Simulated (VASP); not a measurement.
# ZnSe (P1) in VASP: notebook

ZnSe is run at these levels: PBEsol; tasks: single point.

Program: VASP 6.6.1. These are calculated values, not measurements. Logs are shortened: lines on timing, memory, paths and dates and some standing lists are left out, and cuts for length are marked.

## Step 1: The cell of the first run

The typed cell holds 16 atoms: a = 7.520 Å, b = 7.520 Å, c = 7.520 Å, α = 60.00°, β = 60.00°, γ = 60.00°.

## Step 2: Single point, PBEsol

Input file INCAR:

```
PREC = Accurate
ENCUT = 520
EDIFF = 1E-6
ISMEAR = -1
SIGMA = 0.069
LREAL = Auto
LASPH = T
NELM = 60
ALGO = Normal
ISIF = 2
LWAVE = F
LCHARG = T
GGA = PS
LELF = T
LVHAR = T
NBANDS = 86
```

Input file KPOINTS:

```
Automatic mesh
0
Gamma
  2 2 2
```

Input file POSCAR:

```
ZnSe
1.0
    0.0000000000      5.3175155810      5.3175155810
    5.3175155810      0.0000000000      5.3175155810
    5.3175155810      5.3175155810      0.0000000000
Zn Se
8 8
Direct
   -0.0007381267     -0.0097618896      0.0241447341
    0.0200620005      0.0117154335      0.4732520219
    0.0281381404      0.4929649871     -0.0076295028
   -0.0072390949      0.5196091968      0.5003014960
    0.4401029888      0.0527194506      0.0132019359
    0.5153438590      0.0004985411      0.4948495138
    0.5203195849      0.4958354066     -0.0085219308
    0.5015189818      0.5151501596      0.4713900621
    0.2378381371      0.2430163072      0.2780806144
    0.2356543166      0.2706939882      0.7406557517
    0.2461965518      0.7384029140      0.2619162988
    0.2301845630      0.7623090028      0.7258974499
    0.7607079732      0.2382555313      0.2571021145
    0.7669324966      0.2572493638      0.7267028072
    0.7093201595      0.7573412694      0.2537903236
    0.7446660832      0.7412473814      0.7617043031
```

Potentials or basis: VASP PAW PBE potentials, release 64 (Zn, Se).

Launch:

```console
> cat potpaw_PBE.64/Zn/POTCAR potpaw_PBE.64/Se/POTCAR > POTCAR
> mpirun -np 1 vasp_std > vasp.out
```

OUTCAR:

```text
PREC = Accurate
   ENCUT = 520
   EDIFF = 1E-6
   ISMEAR = -1
   LREAL = Auto
   LASPH = T
   NELM = 60
   ISIF = 2
   GGA = PS

 ion  position               nearest neighbor table
   1  0.999  0.990  0.024-  13 2.56  11 2.58  10 2.76  15 2.80  12 2.82  14 2.83
   2  0.020  0.012  0.473-   9 2.40  12 2.47  13 2.54  11 2.59  14 2.65  16 2.91
   3  0.028  0.493  0.992-  12 2.53  10 2.53   9 2.65  16 2.74  13 2.78  15 2.83
   4  0.993  0.520  0.500-  11 2.51  10 2.57  16 2.57  14 2.60   9 2.66  15 2.83
   5  0.440  0.053  0.013-   9 2.44  10 2.55  15 2.73  11 2.74  14 2.87
   6  0.515  0.000  0.495-  13 2.57  15 2.60   9 2.64  16 2.64  10 2.75  12 2.80
   7  0.520  0.496  0.991-  16 2.50  14 2.68  13 2.69  11 2.73   9 2.85
   8  0.502  0.515  0.471-  15 2.40  11 2.48  13 2.62  12 2.67  10 2.72  14 2.77
   9  0.238  0.243  0.278-   2 2.40   5 2.44   6 2.64   3 2.65   4 2.66   7 2.85
  10  0.236  0.271  0.741-   3 2.53   5 2.55   4 2.57   8 2.72   6 2.75   1 2.76
  11  0.246  0.738  0.262-   8 2.48   4 2.51   1 2.58   2 2.59   7 2.73   5 2.74
  12  0.230  0.762  0.726-   2 2.47   3 2.53   8 2.67   6 2.80   1 2.82
  13  0.761  0.238  0.257-   2 2.54   1 2.56   6 2.57   8 2.62   7 2.69   3 2.78
  14  0.767  0.257  0.727-   4 2.60   2 2.65   7 2.68   8 2.77   1 2.83   5 2.87
  15  0.709  0.757  0.254-   8 2.40   6 2.60   5 2.73   1 2.80   3 2.83   4 2.83
  16  0.745  0.741  0.762-   7 2.50   4 2.57   6 2.64   3 2.74   2 2.91

  LATTYP: Found a face centered cubic cell.
 ALAT       =    10.6350311620

  Lattice vectors:

 A1 = (   0.0000000000,   5.3175155810,   5.3175155810)
 A2 = (   5.3175155810,   0.0000000000,   5.3175155810)
 A3 = (   5.3175155810,   5.3175155810,   0.0000000000)

Analysis of symmetry for initial positions (statically):
=====================================================================
 Subroutine PRICEL returns:
 Original cell was already a primitive cell.

 Routine SETGRP: Setting up the symmetry group for a
 face centered cubic supercell.

 Subroutine GETGRP returns: Found  1 space group operations
 (whereof  1 operations were pure point group operations)
 out of a pool of 48 trial point group operations.

The static configuration has the point symmetry C_1 .

Analysis of symmetry for dynamics (positions and initial velocities):
=====================================================================
 Subroutine PRICEL returns:
 Original cell was already a primitive cell.

 Routine SETGRP: Setting up the symmetry group for a
 face centered cubic supercell.

 Subroutine GETGRP returns: Found  1 space group operations
 (whereof  1 operations were pure point group operations)
 out of a pool of 48 trial point group operations.

The dynamic configuration has the point symmetry C_1 .

 Subroutine INISYM returns: Found  1 space group operations
 (whereof  1 operations are pure point group operations),
 and found     1 'primitive' translations

----------------------------------------------------------------------------------------

                                     Primitive cell

  volume of cell :     300.7158

  direct lattice vectors                    reciprocal lattice vectors
     0.000000000  5.317515581  5.317515581    -0.094028874  0.094028874  0.094028874
     5.317515581  0.000000000  5.317515581     0.094028874 -0.094028874  0.094028874
     5.317515581  5.317515581  0.000000000     0.094028874  0.094028874 -0.094028874

  length of vectors
     7.520102653  7.520102653  7.520102653     0.162862786  0.162862786  0.162862786

  position of ions in fractional coordinates (direct lattice)
     0.999261873  0.990238110  0.024144734
     0.020062000  0.011715434  0.473252022
     0.028138140  0.492964987  0.992370497
     0.992760905  0.519609197  0.500301496
     0.440102989  0.052719451  0.013201936
     0.515343859  0.000498541  0.494849514
[... 8 lines left out ...]
     0.709320160  0.757341269  0.253790324
     0.744666083  0.741247381  0.761704303

  ion indices of the primitive-cell ions
   primitive index   ion index
                 1           1
                 2           2
                 3           3
                 4           4
                 5           5
                 6           6
[... 8 lines left out ...]
                15          15
                16          16

----------------------------------------------------------------------------------------

 KPOINTS: Automatic mesh

Automatic generation of k-mesh.
 Grid dimensions read from file:
 generate k-points for:    2    2    2

 Generating k-lattice:

  Cartesian coordinates                     Fractional coordinates (reciprocal lattice)
    -0.047014437  0.047014437  0.047014437     0.500000000  0.000000000  0.000000000
     0.047014437 -0.047014437  0.047014437     0.000000000  0.500000000  0.000000000
     0.047014437  0.047014437 -0.047014437     0.000000000  0.000000000  0.500000000

  Length of vectors
     0.081431393  0.081431393  0.081431393

  Shift w.r.t. Gamma in fractional coordinates (k-lattice)
     0.000000000  0.000000000  0.000000000

 Subroutine IBZKPT returns following result:
 ===========================================

 Found      8 irreducible k-points:

 Following reciprocal coordinates:
            Coordinates               Weight
  0.000000  0.000000  0.000000      1.000000
  0.500000  0.000000  0.000000      1.000000
  0.000000  0.500000  0.000000      1.000000
  0.000000  0.000000  0.500000      1.000000
  0.500000  0.500000  0.500000      1.000000
  0.500000  0.500000  0.000000      1.000000
  0.000000  0.500000  0.500000      1.000000
  0.500000  0.000000  0.500000      1.000000
   k-points           NKPTS =      8   k-points in BZ     NKDIM =      8   number of bands    NBANDS=     86
   number of dos      NEDOS =    301   number of ions     NIONS =     16
   total plane-waves  NPLWV = 175616
   dimension x,y,z NGX =    56 NGY =   56 NGZ =   56
   dimension x,y,z NGXF=   112 NGYF=  112 NGZF=  112
   ions per type =               8   8
   NGX,Y,Z   is equivalent  to a cutoff of  12.38, 12.38, 12.38 a.u.
   NGXF,Y,Z  is equivalent  to a cutoff of  24.76, 24.76, 24.76 a.u.
 SYSTEM =  unknown system
   PREC   = accura    normal or accurate (medium, high low for compatibility)
   ISTART =      0    job   : 0-new  1-cont  2-samecut
   ICHARG =      2    charge: 1-file 2-atom 10-const
   ISPIN  =      1    spin polarized calculation?
   LNONCOLLINEAR =      F non collinear calculations
   LSORBIT =      F    spin-orbit coupling
   LASPH  =      T    aspherical Exc in radial PAW
   ENCUT  =  520.0 eV  38.22 Ry    6.18 a.u.  13.98 13.98 13.98*2*pi/ulx,y,z
   NELM   =     60;   NELMIN=  2; NELMDL= -5     # of ELM steps
   EDIFF  = 0.1E-05   stopping-criterion for ELM
   LREAL  =      T    real-space projection
   EDIFFG = 0.1E-04   stopping-criterion for IOM
   NSW    =      0    number of steps for IOM
   IBRION =     -1    ionic relax: 0-MD 1-quasi-New 2-CG
   NFREE  =      0    steps in history (QN), initial steepest desc. (CG)
   ISIF   =      2    stress and relaxation
   ISYM   =      2    0-nonsym 1-usesym 2-fastsym
   POTIM  = 0.5000    time-step for ionic-motion
   TEBEG  =    0.0;   TEEND  =   0.0 temperature during run
   PSTRESS=    0.0 pullay stress
   NELECT =     144.0000    total number of electrons
   NUPDOWN=      -1.0000    fix difference up-down
   EMIN   =  10.00;   EMAX   =-10.00  energy-range for DOS
   EFERMI =   0.00;   METHOD = LEGACY
   ISMEAR =    -1;   SIGMA  =   0.07  broadening in eV -4-tet -1-fermi 0-gaus
   EFERMI_NEDOS =   21; number of points for ismear=-14 and -15
   IALGO  =     38    algorithm
   IMIX   =      4    mixing-type and parameters
     AMIX     =   0.40;   BMIX     =  1.00
     AMIX_MAG =   1.60;   BMIX_MAG =  1.00
  volume/ion in A,a.u.               =      18.79       126.83
  Fermi-wavevector in a.u.,A,eV,Ry     =   1.280787  2.420336 22.319204  1.640415
  Thomas-Fermi vector in A             =   2.413195
   LORBIT       =      0    0 simple, 1 ext, 2 COOP (PROOUT), +10 PAW based schemes
   GGA     = PS    functional components
   LHFCALC =     F    Hartree Fock is set to
   AEXX    =    0.0000 exact exchange contribution
   IVDW    =     0    specifies the selected vdW correction
   LEPSILON=     F    determine dielectric tensor
   LRPA    =     F    only Hartree local field effects (RPA)
 non-spin polarized calculation
  energy-cutoff  :      520.00
  volume of cell :      300.72
 maximum number of plane-waves:      8144
 NGX is ok and might be reduce to    56
   NGX = 27   NGY = 27   NGZ = 27

 number of electron     143.9999999 magnetization

 Free energy of the ion-electron system (eV)
  ---------------------------------------------------
  ext. energy  EPLUGINS =         0.00000000
  ---------------------------------------------------
  free energy    TOTEN  =       -48.36383993 eV

  energy without entropy =      -48.25755519  energy(sigma->0) =      -48.31069756

 E-fermi :   3.3199     XC(G=0): -10.6845

 val. band max:        3.2438623009   @ k =   0.0000   0.0000   0.0000
 cond. band min:       3.3709127516   @ k =   0.0000   0.0000   0.0000
 fundamental gap:      0.1270504507
 Fermi energy:         3.3199432236

 k-point     1 :       0.0000    0.0000    0.0000
  band No.  band energies     occupation
      1     -10.8749      2.00000
      2      -9.6156      2.00000
      3      -9.4756      2.00000
      4      -9.3601      2.00000
      5      -9.2926      2.00000
      6      -9.0534      2.00000
[... 76 lines left out ...]
     83       7.9742      0.00000
     84       8.1738      0.00000

 k-point     2 :       0.5000    0.0000    0.0000
  band No.  band energies     occupation
      1     -10.4467      2.00000
      2     -10.0747      2.00000
      3      -9.6087      2.00000
      4      -9.3772      2.00000
      5      -9.2665      2.00000
      6      -9.1443      2.00000
[... 511 lines left out ...]
     83       8.7751      0.00000
     84       8.8808      0.00000

 k-point     8 :       0.5000    0.0000    0.5000
  band No.  band energies     occupation
      1     -10.2997      2.00000
      2     -10.0026      2.00000
      3      -9.6648      2.00000
      4      -9.4944      2.00000
      5      -9.4171      2.00000
      6      -9.2531      2.00000
[... 76 lines left out ...]
     83       8.7545      0.00000
     84       8.9007      0.00000
 [bands above 84 left out]

------------------------ aborting loop because EDIFF is reached ----------------------------------------

  FORCE on cell =-STRESS in cart. coord.  units (eV):
  Direction    XX          YY          ZZ          XY          YZ          ZX
  --------------------------------------------------------------------------------------
  -------------------------------------------------------------------------------------
  Total        1.8460216      0.7232664      3.1253912     -0.2801278      0.5159850      0.0828790
  in kB        9.8353781      3.8534753     16.6517033     -1.4924868      2.7491053      0.4415691
  external PRESSURE =      10.1135189 kB  Pullay stress =       0.0000000 kB

 VOLUME and BASIS-vectors are now :
 -----------------------------------------------------------------------------
  energy-cutoff  :      520.00
  volume of cell :      300.72
      direct lattice vectors                 reciprocal lattice vectors
     0.000000000  5.317515581  5.317515581    -0.094028874  0.094028874  0.094028874
     5.317515581  0.000000000  5.317515581     0.094028874 -0.094028874  0.094028874
     5.317515581  5.317515581  0.000000000     0.094028874  0.094028874 -0.094028874

 POSITION                                       TOTAL-FORCE (eV/Angst)
 -----------------------------------------------------------------------------------
      5.39400      5.44198     10.57920        -0.428430     -0.551844      0.117302
      2.57882      2.62321      0.16898         0.293503     -0.013655     -0.800866
      7.89829      5.42657      2.77097         0.366041     -0.314123      0.059293
      5.42339      7.93938      8.04205         0.346486     -0.318189     -0.392383
      0.35054      2.41046      2.62059        -0.785849      0.300982      0.311112
      2.63402      5.37172      2.74300        -0.003516      0.331349     -0.210820
[... 8 lines left out ...]
      5.37671      5.12136      7.79900        -0.190972     -0.050845      1.155087
      7.99197      8.01015      7.90137         0.206042     -0.449084     -0.237514
 -----------------------------------------------------------------------------------
    total drift:                                0.005932     -0.028722      0.013851

  FREE ENERGIE OF THE ION-ELECTRON SYSTEM (eV)
  ---------------------------------------------------
  free  energy   TOTEN  =       -48.3638399320 eV

  energy  without entropy=      -48.2575551858  energy(sigma->0) =      -48.31069756
```

It took 15 min on 1 thread of Intel Xeon 8259CL, shared host; peak memory 0.49 GiB.

Results:

- Free energy: -48.3638 eV
- Pressure: 1.0 GPa
- Largest force: 1.432 eV/Å

Forces on the atoms (eV/Å):
```
Zn  -0.428 -0.552  0.117
Zn   0.294 -0.014 -0.801
Zn   0.366 -0.314  0.059
Zn   0.346 -0.318 -0.392
Zn  -0.786  0.301  0.311
Zn  -0.004  0.331 -0.211
Zn  -0.181 -0.095  0.129
Zn   0.206  0.767 -0.603
Se   0.101 -0.381  1.376
Se  -0.353  0.993 -0.172
Se  -0.626 -1.019 -0.073
Se   0.562  0.879 -0.118
Se  -0.217 -0.136 -0.110
Se   0.705  0.057 -0.431
Se  -0.191 -0.051  1.155
Se   0.206 -0.449 -0.238
```

Levels at points of the mesh, in eV from the Fermi level:
| k point | band 70 | band 71 | band 72 | band 73 | band 74 | band 75 |
| --- | --- | --- | --- | --- | --- | --- |
| (0.00, 0.00, 0.00) | -0.17 | -0.14 | -0.09 | -0.08 | 0.05 | 0.09 |
| (0.50, 0.00, 0.00) | -0.38 | -0.29 | -0.19 | 1.23 | 1.31 | 1.52 |
| (0.00, 0.50, 0.00) | -0.39 | -0.28 | -0.16 | 1.24 | 1.26 | 1.46 |
| (0.00, 0.00, 0.50) | -0.52 | -0.23 | -0.16 | 1.30 | 1.47 | 1.50 |
| (0.50, 0.50, 0.50) | -0.43 | -0.31 | -0.19 | 1.24 | 1.37 | 1.51 |
| (0.50, 0.50, 0.00) | -0.34 | -0.30 | -0.14 | 1.95 | 2.17 | 2.82 |
| (0.00, 0.50, 0.50) | -0.35 | -0.27 | -0.13 | 1.98 | 2.08 | 2.86 |
| (0.50, 0.00, 0.50) | -0.36 | -0.31 | -0.18 | 1.97 | 2.23 | 2.90 |

Caveat: the k points lie up to 0.51 Å⁻¹ apart; the atoms stand as in a frame of molecular dynamics; the PAW data sets were made with another functional, which shifts forces and pressure a little.

## Step 3: Single point, PBEsol

Input file INCAR:

```
ALGO = Normal
EDIFF = 1E-6
ENCUT = 520
GGA = PS
ISIF = 2
ISMEAR = -1
LASPH = T
LCHARG = F
LREAL = Auto
LWAVE = F
NBANDS = 86
NELM = 100
PREC = Accurate
SIGMA = 0.069
```

Input file KPOINTS:

```
k-points
0
Gamma
  2 2 2
```

Input file POSCAR:

```
ZnSe
1.0
    0.0000000000      5.3175155810      5.3175155810
    5.3175155810      0.0000000000      5.3175155810
    5.3175155810      5.3175155810      0.0000000000
Zn Se
8 8
Direct
   -0.0096135120      0.0015125485      0.0016357263
    0.0040536788      0.0238691355      0.4517003220
    0.0486057814      0.5054962151     -0.0255608090
   -0.0377380182      0.5317313051      0.5153290965
    0.4125036338      0.0781815293      0.0445047121
    0.5315018747      0.0029268367      0.4829632299
    0.5573813475      0.4621171227     -0.0158700052
    0.4912128531      0.4962292935      0.4913253116
    0.2334123861      0.2637728049      0.3005249304
    0.2655648072      0.2499699305      0.7554454592
    0.2276855576      0.7446455849      0.2557424570
    0.2233790352      0.7479130882      0.7285826324
    0.7734997552      0.2338054268      0.2535151951
    0.7654933846      0.2593617224      0.7345189573
    0.6867115751      0.7788899603      0.2415260436
    0.7293116383      0.7208242160      0.7673260074
```

Potentials or basis: VASP PAW PBE potentials, release 64 (Zn, Se).

Launch:

```console
> cat potpaw_PBE.64/Zn/POTCAR potpaw_PBE.64/Se/POTCAR > POTCAR
> mpirun -np 1 vasp_std > vasp.out
```

It took 12 min on 1 thread of Intel Xeon 8259CL, shared host; peak memory 0.5 GiB.

Results (log left out):

```
Free energy            : -48.1255 eV
Pressure               : 3.4 GPa
Largest force          : 1.945 eV/Å
Band gap on the k mesh : 0.09 eV (least direct gap 0.25 eV)
```

Forces on the atoms (eV/Å):
```
Zn  -0.622 -0.026 -0.082
Zn  -0.024  1.938 -0.160
Zn   0.436 -0.181 -1.312
Zn  -0.334 -0.125  0.266
Zn  -1.050  0.538 -0.055
Zn  -0.026  0.363 -0.464
Zn   0.569 -0.362 -0.919
Zn   0.213 -0.024  0.275
Se   0.171 -0.257  0.617
Se  -0.365  0.334 -0.438
Se  -0.216 -0.533 -0.061
Se   0.678 -0.265  1.427
Se   0.312 -1.122  0.162
Se  -0.404  0.145 -0.578
Se  -0.244 -0.123  0.433
Se   0.906 -0.300  0.888
```

Stress tensor (GPa, compression positive):
```
 4.70 -0.16  0.69
-0.16  1.22  0.53
 0.69  0.53  4.20
```

Levels at points of the mesh, in eV from the valence-band top:
```csv
k point,band 69,band 70,band 71,band 72,band 73,band 74,band 75,band 76
"(0.00, 0.00, 0.00)",-0.33,-0.29,-0.17,-0.16,0.09,0.28,0.60,0.82
"(0.50, 0.00, 0.00)",-0.65,-0.65,-0.36,-0.19,1.37,1.49,1.71,1.76
"(0.00, 0.50, 0.00)",-0.92,-0.68,-0.14,0.00,1.16,1.27,1.51,1.70
"(0.00, 0.00, 0.50)",-0.77,-0.62,-0.45,-0.14,1.45,1.52,1.74,1.84
"(0.50, 0.50, 0.50)",-0.66,-0.58,-0.39,-0.19,1.42,1.49,1.64,1.78
"(0.50, 0.50, 0.00)",-0.66,-0.48,-0.26,-0.16,1.91,2.01,2.75,2.93
"(0.00, 0.50, 0.50)",-0.61,-0.46,-0.30,-0.14,1.89,2.19,2.86,2.97
"(0.50, 0.00, 0.50)",-0.60,-0.51,-0.34,-0.24,1.92,2.08,2.77,2.94
```

Caveat: the k points lie up to 0.51 Å⁻¹ apart; the atoms stand as in a frame of molecular dynamics; the PAW data sets were made with another functional, which shifts forces and pressure a little. A k mesh can miss the band edges.

(Part 1 of 2 ends here.)
